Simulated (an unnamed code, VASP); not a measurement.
## Sb2O3 (relaxed from antimony oxide glass): VASP beside the unnamed code

Aim: how closely do two programs agree when they are given the same cell, functional and k mesh? The structure shown is the end of the unnamed-code relaxation below.

Method: plane waves, with VASP 6.6.1 beside it; PBE, in the unnamed code.

**1. The starting structure**

The cell holds 100 atoms: 40 Sb and 60 O. Its edges and angles: a = 12.943 Å, b = 12.686 Å, c = 13.702 Å, α = 90.0°, β = 90.0°, γ = 90.0°. As first built, before any earlier steps moved the atoms or strained the cell (in the runner's words): 100 atoms (40 Sb, 60 O) placed at random at 5.05 g/cm^3 and pushed apart to contact distance.

**2. The unnamed code: relaxation, PBE**

The unnamed code runs on its default PAW (the set named soft_2) files.

This run makes the geometry at which the two programs are then compared.

input.yaml

```yaml
crystal:
  lattice:
    - [12.8789, 0.0, 0.0]
    - [0.0, 12.92177, 0.0]
    - [0.0, 0.0, 13.54386]
  atoms:
    - { symbol: Sb, position: [0.41721, 0.9979, 0.17424] }
    - { symbol: Sb, position: [0.86962, 0.40061, 0.29942] }
    # ... one line an atom, as in the record's system
kpoints:
  mp_grid: { grid: [1, 1, 1] }
hamiltonian:
  xc: pbe
scf:
  occupations: { method: fermi_dirac, width: 0.05 }
output:
  forces: true
  stress: true
basis:
  ecutwfc: "350 eV"
relax:
  f_tol: 0.04
  max_steps: 40
  cell: { stress_tol: 0.1, fix: [alpha, beta, gamma] }
```

The run is started by

```console
$ dft run input.yaml --threads 32 --pin off --max-ram 92160MiB --backend cuda --events-out ev --progress --plain --runs-dir out --max-vram 78GiB
```

Numbers of over 12 decimals in the logs are rounded to 6 here.

Log:

```text
Warning: basis.ecutwfc = 350 eV is below the records' recommended 420 eV, and the density's cutoff is lower with it unless basis.ecutrho_ratio is high enough to keep the records' density cutoff: compare with a run at a higher cutoff
Engine: dft, aarch64-unknown-linux-gnu
Pseudopotentials: kind: paw
Pseudopotential: Sb, paw, valence charge 15, recommended cutoff 420 eV (normal), Sb.paw
Pseudopotential: O, paw, valence charge 6, recommended cutoff 420 eV (normal), O.paw
[...]
Crystal: 100 atoms, lattice volume = 2253.945 Å³
Basis set: ecut = 350 eV, 33577 PW (Γ), exchange–correlation on 160×160×180 points (8 copies of the dense FFT grid, shifted against one another)
Bands: 580, of which v1, the nominal top of the filled ones, is band 480 counted from 1 (479 counted from 0)
k-points: 1
[...]
relax step   1: F+E_penalty+E_count = -293394.11573632 eV  Δ(F+E_penalty+E_count) = +0.000e0 eV  max|allowed force component| = 4.869e-2 eV/Å  Δτ_max = 0.0000 Å  P = -0.014 GPa  Ω = 2253.945 Å³
[... from here on, the SCF cycles and remarks between the steps are left out ...]
relax step   2: F+E_penalty+E_count = -293394.08074494 eV  Δ(F+E_penalty+E_count) = +3.499e-2 eV  max|allowed force component| = 4.255e-2 eV/Å  Δτ_max = 0.0169 Å  P = -0.019 GPa  Ω = 2255.794 Å³
relax step   7: F+E_penalty+E_count = -293394.12698099 eV  Δ(F+E_penalty+E_count) = +2.704e-2 eV  max|allowed force component| = 1.536e-1 eV/Å  Δτ_max = 0.1947 Å  P = -0.042 GPa  Ω = 2256.234 Å³
relax step  13: F+E_penalty+E_count = -293394.20250798 eV  Δ(F+E_penalty+E_count) = +3.825e-2 eV  max|allowed force component| = 7.845e-2 eV/Å  Δτ_max = 0.0905 Å  P = -0.039 GPa  Ω = 2258.432 Å³
relax step  19: F+E_penalty+E_count = -293394.35085962 eV  Δ(F+E_penalty+E_count) = -1.265e-2 eV  max|allowed force component| = 7.023e-2 eV/Å  Δτ_max = 0.0792 Å  P = -0.022 GPa  Ω = 2254.290 Å³
relax step  25: F+E_penalty+E_count = -293394.39228533 eV  Δ(F+E_penalty+E_count) = -1.863e-2 eV  max|allowed force component| = 3.620e-2 eV/Å  Δτ_max = 0.0574 Å  P = -0.007 GPa  Ω = 2253.230 Å³
relax step  31: F+E_penalty+E_count = -293394.43925349 eV  Δ(F+E_penalty+E_count) = +3.317e-3 eV  max|allowed force component| = 1.982e-2 eV/Å  Δτ_max = 0.0135 Å  P = -0.003 GPa  Ω = 2251.375 Å³
relax step  32: F+E_penalty+E_count = -293394.37419782 eV  Δ(F+E_penalty+E_count) = +6.506e-2 eV  max|allowed force component| = 2.008e-2 eV/Å  Δτ_max = 0.0000 Å  P = -0.011 GPa  Ω = 2251.375 Å³
relax step  33: F+E_penalty+E_count = -293394.40738862 eV  Δ(F+E_penalty+E_count) = -3.319e-2 eV  max|allowed force component| = 1.749e-2 eV/Å  Δτ_max = 0.0397 Å  P = -0.001 GPa  Ω = 2249.884 Å³
relax step  34: F+E_penalty+E_count = -293394.36717659 eV  Δ(F+E_penalty+E_count) = +4.021e-2 eV  max|allowed force component| = 1.751e-2 eV/Å  Δτ_max = 0.0000 Å  P = -0.009 GPa  Ω = 2249.884 Å³
basis re-selected at this cell: Δ(F+E_penalty+E_count) = +4.021e-2 eV, ΔP = -0.007 GPa vs the last step (what re-selecting the basis moved, of the pressure what is left beyond the Pulay correction that the steps carried, after the strain that the cell walked since its last selection, with what the two solves' SCF thresholds leave and, on support functions, any second-order correction that the steps lacked; it is no m [...]
SCF converged after 6 iterations
Free energy (F): -293394.367177 eV
Internal energy: -293394.367177 eV  (E = F + TS)
E sigma→0 (E₀):  -293394.367177 eV
Fermi energy:    5.645360 eV
--- Forces (eV/Å), atoms counted from 1 ---
  max |Σ_I F_I| component: 2.26e-5 eV/Å
--- Stress (GPa, compression-positive) ---
        0.006063       0.002361      -0.388871
        0.002361      -0.090909      -0.285824
       -0.388871      -0.285824       0.058393
  P = ⅓ Tr σ = -0.0088 GPa (-0.088 kbar)
--- Band table (eV) ---
--- Relaxed structure (30 steps of the walk, 29 accepted, 4 SCFs on fresh bases) ---
  F+E_penalty+E_count = -293394.36717659 eV   max|allowed force component| = 1.751e-2 eV/Å   (the final SCF, on the basis selected at the relaxed cell)
  cell:  # Å, volume = 2249.8839 Å³
    - [12.943290, 0, 0]
    - [0, 12.685887, 0]
    - [0, 0, 13.702335]
  atoms:
    [... one line an atom ...]
```

Elapsed: 23 s, on 1 × NVIDIA GB200 (shared by up to 2 runs) with 32 threads of Arm Neoverse V2, shared host; peak memory 1.2 GiB.

**3. VASP: single point, PBE**

The same cell, functional, mesh and smearing now go to VASP, with its own data sets.

Lines of VASP's logs that name or quote its potential files are left out.

INCAR

```
SYSTEM = Sb2O3
PREC = Accurate
ENCUT = 520
EDIFF = 1E-06
NELM = 120
ISMEAR = -1
SIGMA = 0.05
LREAL = Auto
ALGO = Normal
GGA = PE
NBANDS = 352
LORBIT = 11
LWAVE = .FALSE.
LCHARG = .FALSE.
ISIF = 2
LASPH = .TRUE.
GGA_COMPAT = .FALSE.
EFERMI = MIDGAP
NCORE = 2
```

POSCAR

```
Sb2O3
1.0
   12.9432900000      0.0000000000      0.0000000000
    0.0000000000     12.6858870000      0.0000000000
    0.0000000000      0.0000000000     13.7023350000
Sb O
40 60
Direct
    0.4045700000      0.0163400000      0.1746000000
    0.9126500000      0.4077600000      0.3210800000
    0.5494200000      0.4235300000      0.4969400000
    0.1124800000      0.9700400000      0.3396600000
    0.4019400000      0.8152500000      0.3833100000
    0.3125100000      0.2076800000      0.3704500000
    0.4215800000      0.2423200000      0.6859500000
    0.0280100000      0.3425700000      0.9453400000
    0.8391100000      0.7048200000      0.6026300000
    0.3172500000      0.3024700000      0.9822300000
    0.5934000000      0.1256600000      0.4440100000
    0.7108300000      0.6278100000      0.0209700000
    0.1292800000      0.7438000000      0.4586500000
    0.1075900000      0.4769900000      0.6142500000
    0.4690300000      0.0777600000      0.9363000000
    0.6471100000      0.3024700000      0.8249900000
    0.1248100000      0.8243000000      0.7137200000
    0.7806700000      0.1373100000      0.9981900000
    0.3366100000      0.8334400000      0.8808900000
    0.8512300000      0.8989300000      0.4305800000
    0.3020200000      0.0078600000      0.5734000000
    0.6446400000      0.8949800000      0.0849600000
    0.2250100000      0.5344400000      0.8482400000
    0.7941100000      0.1034800000      0.6089100000
    0.9004000000      0.3390300000      0.7425500000
    0.9314500000      0.8250500000      0.0758400000
    0.5767600000      0.8602100000      0.5626600000
    0.1875000000      0.8054000000      0.1374800000
    0.1809500000      0.0062600000      0.9819800000
    0.2154200000      0.4825700000      0.2727000000
[... 64 atom lines left out ...]
    0.4042800000      0.1195200000      0.0646200000
    0.6619300000      0.7722700000      0.9941400000
    0.4807300000      0.6860700000      0.2601000000
    0.9574000000      0.8066600000      0.9334100000
    0.9311100000      0.7918200000      0.5168500000
    0.5046400000      0.9324800000      0.0461900000
```

KPOINTS

```
Automatic mesh
0
Gamma
1 1 1
0 0 0
```

PAW data sets: Sb and O (PBE family, release 64).

The run is started by

```console
$ mpirun -np 8 vasp_gam
```

Log:

```text
[banner, memory and clock lines left out]
running    8 mpi-ranks, on    1 nodes
[...]
LDA part: xc-table for (Slater+PW92), standard interpolation
 POSCAR, INCAR and KPOINTS ok, starting setup
[...]
entering main loop
       N       E                     dE             d eps       ncg     rms          rms(c)
DAV:   1     0.654429542286E+04    0.65443E+04   -0.26636E+05   712   0.145E+03
DAV:   2     0.256342971299E+03   -0.62880E+04   -0.59978E+04   936   0.317E+02
DAV:   3    -0.677914870179E+03   -0.93426E+03   -0.92417E+03   784   0.147E+02
DAV:   4    -0.710537111849E+03   -0.32622E+02   -0.32340E+02   864   0.284E+01
[...]
DAV:  18    -0.589753579421E+03    0.27141E-05   -0.22699E-05   768   0.964E-03    0.884E-03
DAV:  19    -0.589753575044E+03    0.43770E-05   -0.60738E-06   768   0.510E-03    0.478E-03
DAV:  20    -0.589753575250E+03   -0.20603E-06   -0.28247E-06   592   0.398E-03
   1 F= -.58975358E+03 E0= -.58975358E+03  d E =-.350047E-10
```

Parts of OUTCAR (step 3):

```text
  Total       -0.8100843     -1.7345885      0.3681845      0.1775495     -4.0401737     -5.3830242
  in kB       -0.5768736     -1.2352274      0.2621899      0.1264357     -2.8770706     -3.8333354
  external PRESSURE =      -0.5166371 kB  Pullay stress =       0.0000000 kB

 POSITION                                       TOTAL-FORCE (eV/Angst)
 -----------------------------------------------------------------------------------
[...]
2.69298      6.59958      6.99915         0.002829     -0.006699     -0.025913
      2.47139      4.79108      2.22814         0.007100      0.034546     -0.009223
      9.21239      2.40486      7.06068         0.012982      0.022896     -0.023810
      1.06562      8.82544     10.83855         0.024457      0.003451     -0.013048
     10.00232      3.17743     10.34896         0.009291     -0.038029     -0.013157
      7.05396      4.27730      5.13796        -0.028771     -0.022157      0.010840
      8.19608      6.68622      4.64372        -0.014564     -0.050541      0.018651
      6.93760      9.76775      6.09082         0.029666     -0.016888     -0.011774
     11.23193      6.53298      3.07001        -0.033712      0.033268     -0.017443
     12.70500      3.87541      3.15866        -0.005487     -0.007307      0.001137
      8.29846     12.44219      6.78361         0.039121      0.035831     -0.027586
      0.92519      6.81486      3.56987        -0.050429      0.019242     -0.027493
      1.42596      4.10021      8.09534         0.010568     -0.022149      0.002853
[...]
-----------------------------------------------------------------------------------
    total drift:                                0.035821     -0.004148     -0.001186

  FREE ENERGIE OF THE ION-ELECTRON SYSTEM (eV)
  ---------------------------------------------------
  free  energy   TOTEN  =      -589.7535752501 eV

  energy  without entropy=     -589.7535752501  energy(sigma->0) =     -589.75357525

[... 3 further parts left out ...]
[key lines of the parts left out:]
E-fermi :   3.5193
```

The run ends at a pressure of -0.05 GPa, with forces up to 0.13 eV/Å.

**4. Side by side**

Known differences besides the potentials themselves: the data sets hold 960 valence electrons in the unnamed code (on its default PAW (the set named soft_2) files) and 560 in VASP; the cutoff is 350 eV in the unnamed code and 520 eV in VASP (PREC = Accurate, projectors in real space); the unnamed code's log warns that its cutoff lies below the recommended one. Total energies have different zeros and are not compared.

The two programs side by side:

```csv
quantity,unnamed code,VASP,difference
gap on the k mesh (eV),2.627,2.598,+0.029
```

A gap on the mesh is an upper bound, since the band edges may lie between its points.

**5. Summary of results**

```json
{
 "difference in gap on the k mesh (single point, PBE)": "0.029 eV"
}
```

What this shows: The difference in gap on the k mesh is 0.029 eV (single point, PBE), within the 0.08 eV picked in this series as the mark of a large difference. The data sets hold unlike numbers of valence electrons (960 in the unnamed code and 560 in VASP), so part of the differences may come from the potentials. How closely two codes agree says nothing of how well the functional describes the real material.

[Lines on the potential files, build, host, timing and source positions are cut from VASP's logs without a mark.]

[Logs are printed without paths, hosts, clocks, repeated set-up lines and the standing remarks that a program may print on its own settings, such as how far it seeks lower states.]

[Hosts, paths, dates, database ids (printed as entryN), source tags and the programs' standing remarks are cut or masked in the printed files.]

[VASP runs that did not converge can be left out without a line of their own.]
